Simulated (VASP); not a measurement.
# BiB (wurtzite type (invented)) (P6_3mc) in VASP: further runs, part 2 of 2

VASP 6.6.1. The steps go on from the part before.

### 3 Single point, PBE (strain zz of +0.005, then relaxed in part)

Contents of INCAR:

```
SYSTEM = BiB
  ALGO = Normal
  EDIFF = 1E-6
  ENCUT = 520
  GGA = PE
  ISIF = 2
  ISMEAR = -1
  LASPH = .True.
  LCHARG = .True.
  LELF = .True.
  LREAL = .False.
  LVHAR = .True.
  LWAVE = .False.
  NBANDS = 26
  NELM = 80
  PREC = Accurate
  SIGMA = 0.025
```

Contents of KPOINTS:

```
k-points
0
Gamma
  9 9 6
  0 0 0
```

Contents of POSCAR:

```
BiB
1.0
    3.8888718160      0.0000000000      0.0000000000
   -1.9444359080      3.3678617847      0.0000000000
    0.0000000000      0.0000000000      6.4399614999
B Bi
2 2
Direct
    0.3333333333      0.6666666667      0.0003289095
    0.6666666667      0.3333333333      0.5003289095
    0.3333333333      0.6666666667      0.3746710905
    0.6666666667      0.3333333333      0.8746710905
```

Potentials or basis: VASP PAW PBE potentials, release 64 (B, Bi_d).

On the command line:

```sh
cat potpaw_PBE.64/B/POTCAR potpaw_PBE.64/Bi_d/POTCAR > POTCAR
mpirun -np 1 vasp_std > vasp.out
```

OUTCAR:

```text
SYSTEM = BiB
   EDIFF = 1E-6
   ENCUT = 520
   GGA = PE
   ISIF = 2
   ISMEAR = -1
   LASPH = .True.
   LREAL = .False.
   NELM = 80
   PREC = Accurate

 ion  position               nearest neighbor table
   1  0.333  0.667  0.000-   4 2.39   4 2.39   4 2.39   3 2.41
   2  0.667  0.333  0.500-   3 2.39   3 2.39   3 2.39   4 2.41
   3  0.333  0.667  0.375-   2 2.39   2 2.39   2 2.39   1 2.41
   4  0.667  0.333  0.875-   1 2.39   1 2.39   1 2.39   2 2.41

  LATTYP: Found a hexagonal cell.
 ALAT       =     3.8888718160
 C/A-ratio  =     1.6559973701

  Lattice vectors:

 A1 = (   3.8888718160,   0.0000000000,   0.0000000000)
 A2 = (  -1.9444359080,   3.3678617847,   0.0000000000)
 A3 = (   0.0000000000,   0.0000000000,   6.4399614999)

Analysis of symmetry for initial positions (statically):
=====================================================================
 Subroutine PRICEL returns:
 Original cell was already a primitive cell.

 Routine SETGRP: Setting up the symmetry group for a
 hexagonal supercell.

 Subroutine GETGRP returns: Found 12 space group operations
 (whereof  6 operations were pure point group operations)
 out of a pool of 24 trial point group operations.

The static configuration has the point symmetry C_3v.
 The point group associated with its full space group is C_6v.

Analysis of symmetry for dynamics (positions and initial velocities):
=====================================================================
 Subroutine PRICEL returns:
 Original cell was already a primitive cell.

 Routine SETGRP: Setting up the symmetry group for a
 hexagonal supercell.

 Subroutine GETGRP returns: Found 12 space group operations
 (whereof  6 operations were pure point group operations)
 out of a pool of 24 trial point group operations.

The dynamic configuration has the point symmetry C_3v.
 The point group associated with its full space group is C_6v.

 Subroutine INISYM returns: Found 12 space group operations
 (whereof  6 operations are pure point group operations),
 and found     1 'primitive' translations

----------------------------------------------------------------------------------------

                                     Primitive cell

  volume of cell :      84.3454

  direct lattice vectors                    reciprocal lattice vectors
     3.888871816  0.000000000  0.000000000     0.257143986  0.148462150  0.000000000
    -1.944435908  3.367861785  0.000000000     0.000000000  0.296924299  0.000000000
     0.000000000  0.000000000  6.439961500     0.000000000  0.000000000  0.155280431

  length of vectors
     3.888871816  3.888871816  6.439961500     0.296924299  0.296924299  0.155280431

  position of ions in fractional coordinates (direct lattice)
     0.333333333  0.666666667  0.000328909
     0.666666667  0.333333333  0.500328909
     0.333333333  0.666666667  0.374671091
     0.666666667  0.333333333  0.874671091

  ion indices of the primitive-cell ions
   primitive index   ion index
                 1           1
                 2           2
                 3           3
                 4           4

----------------------------------------------------------------------------------------

 KPOINTS: k-points

Automatic generation of k-mesh.
 Grid dimensions read from file:
 generate k-points for:    9    9    6

 Generating k-lattice:

  Cartesian coordinates                     Fractional coordinates (reciprocal lattice)
     0.028571554  0.016495794  0.000000000     0.111111111  0.000000000  0.000000000
     0.000000000  0.032991589  0.000000000     0.000000000  0.111111111  0.000000000
     0.000000000  0.000000000  0.025880072     0.000000000  0.000000000  0.166666667

  Length of vectors
     0.032991589  0.032991589  0.025880072

  Shift w.r.t. Gamma in fractional coordinates (k-lattice)
     0.000000000  0.000000000  0.000000000

 Subroutine IBZKPT returns following result:
 ===========================================

 Found     48 irreducible k-points:

 Following reciprocal coordinates:
            Coordinates               Weight
  0.000000  0.000000  0.000000      1.000000
  0.111111  0.000000  0.000000      6.000000
  0.222222 -0.000000  0.000000      6.000000
  0.333333  0.000000  0.000000      6.000000
  0.444444 -0.000000  0.000000      6.000000
  0.111111  0.111111  0.000000      6.000000
[... 16 lines left out ...]
  0.333333  0.222222  0.166667     24.000000
  0.333333  0.333333  0.166667      4.000000
 [... further k-points ...]
   k-points           NKPTS =     48   k-points in BZ     NKDIM =     48   number of bands    NBANDS=     26
   number of dos      NEDOS =    301   number of ions     NIONS =      4
   total plane-waves  NPLWV =  43200
   dimension x,y,z NGX =    30 NGY =   30 NGZ =   48
   dimension x,y,z NGXF=    60 NGYF=   60 NGZF=   96
   ions per type =               2   2
   NGX,Y,Z   is equivalent  to a cutoff of  12.82, 12.82, 12.39 a.u.
   NGXF,Y,Z  is equivalent  to a cutoff of  25.65, 25.65, 24.78 a.u.
 SYSTEM =  BiB
   PREC   = accura    normal or accurate (medium, high low for compatibility)
   ISTART =      0    job   : 0-new  1-cont  2-samecut
   ICHARG =      2    charge: 1-file 2-atom 10-const
   ISPIN  =      1    spin polarized calculation?
   LNONCOLLINEAR =      F non collinear calculations
   LSORBIT =      F    spin-orbit coupling
   LASPH  =      T    aspherical Exc in radial PAW
   ENCUT  =  520.0 eV  38.22 Ry    6.18 a.u.   7.23  7.23 11.97*2*pi/ulx,y,z
   NELM   =     80;   NELMIN=  2; NELMDL= -5     # of ELM steps
   EDIFF  = 0.1E-05   stopping-criterion for ELM
   LREAL  =      F    real-space projection
   EDIFFG = 0.1E-04   stopping-criterion for IOM
   NSW    =      0    number of steps for IOM
   IBRION =     -1    ionic relax: 0-MD 1-quasi-New 2-CG
   NFREE  =      0    steps in history (QN), initial steepest desc. (CG)
   ISIF   =      2    stress and relaxation
   ISYM   =      2    0-nonsym 1-usesym 2-fastsym
   POTIM  = 0.5000    time-step for ionic-motion
   TEBEG  =    0.0;   TEEND  =   0.0 temperature during run
   PSTRESS=    0.0 pullay stress
   NELECT =      36.0000    total number of electrons
   NUPDOWN=      -1.0000    fix difference up-down
   EMIN   =  10.00;   EMAX   =-10.00  energy-range for DOS
   EFERMI =   0.00;   METHOD = LEGACY
   ISMEAR =    -1;   SIGMA  =   0.03  broadening in eV -4-tet -1-fermi 0-gaus
   EFERMI_NEDOS =   21; number of points for ismear=-14 and -15
   IALGO  =     38    algorithm
   IMIX   =      4    mixing-type and parameters
     AMIX     =   0.40;   BMIX     =  1.00
     AMIX_MAG =   1.60;   BMIX_MAG =  1.00
  volume/ion in A,a.u.               =      21.09       142.30
  Fermi-wavevector in a.u.,A,eV,Ry     =   1.232599  2.329275 20.671348  1.519301
  Thomas-Fermi vector in A             =   2.367363
   LORBIT       =      0    0 simple, 1 ext, 2 COOP (PROOUT), +10 PAW based schemes
   GGA     = PE    functional components
   LHFCALC =     F    Hartree Fock is set to
   AEXX    =    0.0000 exact exchange contribution
   IVDW    =     0    specifies the selected vdW correction
   LEPSILON=     F    determine dielectric tensor
   LRPA    =     F    only Hartree local field effects (RPA)
 non-spin polarized calculation
  energy-cutoff  :      520.00
  volume of cell :       84.35
 maximum number of plane-waves:      2292
 NGX is ok and might be reduce to    30
   NGX = 15   NGY = 15   NGZ = 23

 number of electron      36.0000022 magnetization

 Free energy of the ion-electron system (eV)
  ---------------------------------------------------
  ext. energy  EPLUGINS =         0.00000000
  ---------------------------------------------------
  free energy    TOTEN  =       -17.95481933 eV

  energy without entropy =      -17.95461776  energy(sigma->0) =      -17.95471854

 E-fermi :   7.0361     XC(G=0):  -9.9349

 val. band max:        7.0016757536   @ k =   0.0000   0.0000   0.0000
 cond. band min:       7.0524647085   @ k =   0.0000   0.0000   0.0000
 fundamental gap:      0.0507889548
 Fermi energy:         7.0360740719

 k-point     1 :       0.0000    0.0000    0.0000
  band No.  band energies     occupation
      1     -16.1922      2.00000
      2     -16.1864      2.00000
      3     -16.1829      2.00000
      4     -16.1829      2.00000
      5     -16.1714      2.00000
      6     -16.1714      2.00000
[... 685 lines left out ...]
     25      13.7194      0.00000
     26      13.7194      0.00000

 [... further k-points ...]

------------------------ aborting loop because EDIFF is reached ----------------------------------------

  FORCE on cell =-STRESS in cart. coord.  units (eV):
  Direction    XX          YY          ZZ          XY          YZ          ZX
  --------------------------------------------------------------------------------------
  -------------------------------------------------------------------------------------
  Total       -0.0744705     -0.0744705     -0.5284629      0.0000000      0.0000000      0.0000000
  in kB       -1.4146000     -1.4146000    -10.0383863      0.0000000      0.0000000      0.0000000
  external PRESSURE =      -4.2891954 kB  Pullay stress =       0.0000000 kB

 VOLUME and BASIS-vectors are now :
 -----------------------------------------------------------------------------
  energy-cutoff  :      520.00
  volume of cell :       84.35
      direct lattice vectors                 reciprocal lattice vectors
     3.888871816  0.000000000  0.000000000     0.257143986  0.148462150  0.000000000
    -1.944435908  3.367861785  0.000000000     0.000000000  0.296924299  0.000000000
     0.000000000  0.000000000  6.439961500     0.000000000  0.000000000  0.155280431

 POSITION                                       TOTAL-FORCE (eV/Angst)
 -----------------------------------------------------------------------------------
     -0.00000      2.24524      0.00212        -0.000000     -0.000000     -0.001133
      1.94444      1.12262      3.22210         0.000000      0.000000     -0.001133
     -0.00000      2.24524      2.41287         0.000000      0.000000      0.001133
      1.94444      1.12262      5.63285        -0.000000      0.000000      0.001133
 -----------------------------------------------------------------------------------
    total drift:                               -0.000000      0.000000      0.000528

  FREE ENERGIE OF THE ION-ELECTRON SYSTEM (eV)
  ---------------------------------------------------
  free  energy   TOTEN  =       -17.9548193318 eV

  energy  without entropy=      -17.9546177552  energy(sigma->0) =      -17.95471854
```

OSZICAR:

```text
N       E                     dE             d eps       ncg     rms          rms(c)
DAV:   1     0.354120348847E+03    0.35412E+03   -0.18610E+04  2496   0.161E+03
DAV:   2     0.148207134229E+02   -0.33930E+03   -0.33026E+03  2530   0.426E+02
DAV:   3    -0.181106760173E+02   -0.32931E+02   -0.32523E+02  3148   0.146E+02
DAV:   4    -0.192654397485E+02   -0.11548E+01   -0.11509E+01  3008   0.288E+01
DAV:   5    -0.193131554462E+02   -0.47716E-01   -0.47707E-01  3578   0.549E+00    0.529E+00
DAV:   6    -0.179811664950E+02    0.13320E+01   -0.30389E+00  3176   0.989E+00    0.194E+00
DAV:   7    -0.179589394228E+02    0.22227E-01   -0.49248E-01  2894   0.286E+00    0.106E+00
DAV:   8    -0.179567674610E+02    0.21720E-02   -0.62685E-02  3014   0.206E+00    0.216E-01
DAV:   9    -0.179543445103E+02    0.24230E-02   -0.11121E-02  3298   0.924E-01    0.747E-02
DAV:  10    -0.179547272681E+02   -0.38276E-03   -0.16319E-03  3290   0.247E-01    0.419E-02
DAV:  11    -0.179548215404E+02   -0.94272E-04   -0.36638E-04  3040   0.140E-01    0.137E-02
DAV:  12    -0.179548180679E+02    0.34725E-05   -0.29272E-05  2646   0.318E-02    0.371E-03
DAV:  13    -0.179548194591E+02   -0.13912E-05   -0.43946E-06  2564   0.148E-02    0.144E-03
DAV:  14    -0.179548193318E+02    0.12730E-06   -0.42531E-07  1602   0.797E-03
   1 F= -.17954819E+02 E0= -.17954719E+02  d E =-.201577E-03
```

stdout:

```text
POSCAR found type information on POSCAR B Bi
 POSCAR found :  2 types and       4 ions
 scaLAPACK will be used
 LDA part: xc-table for (Slater+PW92), standard interpolation
 POSCAR, INCAR and KPOINTS ok, starting setup
 FFT: planning ... GRIDC
 FFT: planning ... GRID_SOFT
 FFT: planning ... GRID
 WAVECAR not read
 entering main loop
```

It took 62 s on 1 thread of Intel Xeon Platinum 8488C (Sapphire Rapids), shared host; peak memory 0.24 GiB.

Results:

- Free energy: -17.9548 eV
- Pressure: -0.4 GPa
- Band gap on the k mesh: 0.05 eV

Caveat: the cell differs from its parent crystal (strain zz of +0.005, then relaxed in part); spin-orbit coupling is left out, which moves the levels of the heavy elements.

### 4 Relaxation of the atoms, PBE (strain zz of -0.005)

Contents of INCAR:

```
  ALGO = Normal
  EDIFF = 1E-6
  EDIFFG = -0.002
  ENCUT = 520
  GGA = PE
  IBRION = 2
  ISIF = 2
  ISMEAR = -1
  LASPH = T
  LCHARG = F
  LREAL = F
  LWAVE = F
  NELM = 60
  NSW = 50
  PREC = Accurate
  SIGMA = 0.025
```

Contents of KPOINTS:

```
k-points
0
Gamma
  9 9 6
```

Contents of POSCAR:

```
BiB
1.0
    3.8888718160      0.0000000000      0.0000000000
   -1.9444359080      3.3678617847      0.0000000000
    0.0000000000      0.0000000000      6.3758822810
B Bi
2 2
Direct
    0.3333333333      0.6666666667      0.0000932205
    0.6666666667      0.3333333333      0.5000932205
    0.3333333333      0.6666666667      0.3749067795
    0.6666666667      0.3333333333      0.8749067795
```

On the command line:

```sh
cat potpaw_PBE.64/B/POTCAR potpaw_PBE.64/Bi_d/POTCAR > POTCAR
mpirun -np 1 vasp_std > vasp.out
```

Wall time 70 s (1 thread of Intel Xeon Platinum 8488C (Sapphire Rapids), shared host); peak memory 0.25 GiB.

The run converged. Its results:

| Quantity | Value |
| --- | --- |
| Free energy | -17.9549 eV |
| Energy gained by relaxing | 0.0 meV/atom |
| Ionic steps | 2 |
| Pressure after relaxing | 0.3 GPa |
| Band gap on the k mesh | zero (filled and empty bands touch) |

Stress tensor (GPa, compression positive):
```
0.06 0.00 0.00
0.00 0.06 0.00
0.00 0.00 0.84
```

The path:
```tsv
step	energy change (eV)	largest force (eV/Å)	pressure (GPa)
1	0.0000	0.0325	0.32
2	-0.0001	0.0004	0.32
```

Final structure:
```
B Bi
1.0
     3.88887    0.00000    0.00000
    -1.94444    3.36786    0.00000
     0.00000    0.00000    6.37588
B Bi
2 2
Direct
  0.33333 0.66667 0.99985
  0.66667 0.33333 0.49985
  0.33333 0.66667 0.37515
  0.66667 0.33333 0.87515
```

Levels at points of the mesh, in eV from the Fermi level:
```
           k point  band 14  band 15  band 16  band 17  band 18  band 19  band 20  band 21  band 22
(0.00, 0.00, 0.00)    -1.72    -1.72    -0.19    -0.02    -0.01    -0.01     0.26     2.51     2.51
(0.00, 0.00, 0.50)    -4.77    -1.03    -1.03    -1.03    -1.03     0.67     0.67     3.62     3.62
```

Caveat: the cell differs from its parent crystal (strain zz of -0.005); spin-orbit coupling is left out, which moves the levels of the heavy elements.

### 5 The runs side by side

| task | cell | gap on the mesh (eV) | pressure (GPa) |
| --- | --- | --- | --- |
| single point | a = 3.889, b = 3.889, c = 6.376 Å, angles 90.0, 90.0, 120.0°, 4 atoms, strain zz of -0.005, then relaxed in part | none | 0.3 |
| single point | a = 3.889, b = 3.889, c = 6.440 Å, angles 90.0, 90.0, 120.0°, 4 atoms, strain zz of +0.005, then relaxed in part | 0.05 | -0.4 |
| relaxation of the atoms | atoms relaxed from a = 3.889, b = 3.889, c = 6.376 Å, angles 90.0, 90.0, 120.0°, 4 atoms, strain zz of -0.005 | none | 0.3 |

Alike in all rows: level PBE; potentials or basis VASP PAW PBE potentials, release 64 (B, Bi_d); no spin polarisation; k mesh 9 × 9 × 6; cutoff (eV) 520; smearing fermi-dirac 0.025 eV.

Caveats: spin-orbit coupling is left out, which moves the levels of the heavy elements.

Total energies depend on the potentials used, so only differences within one code and one set of settings carry meaning.

The gap in the log of VASP goes by the Fermi energy; the results here count the filled bands.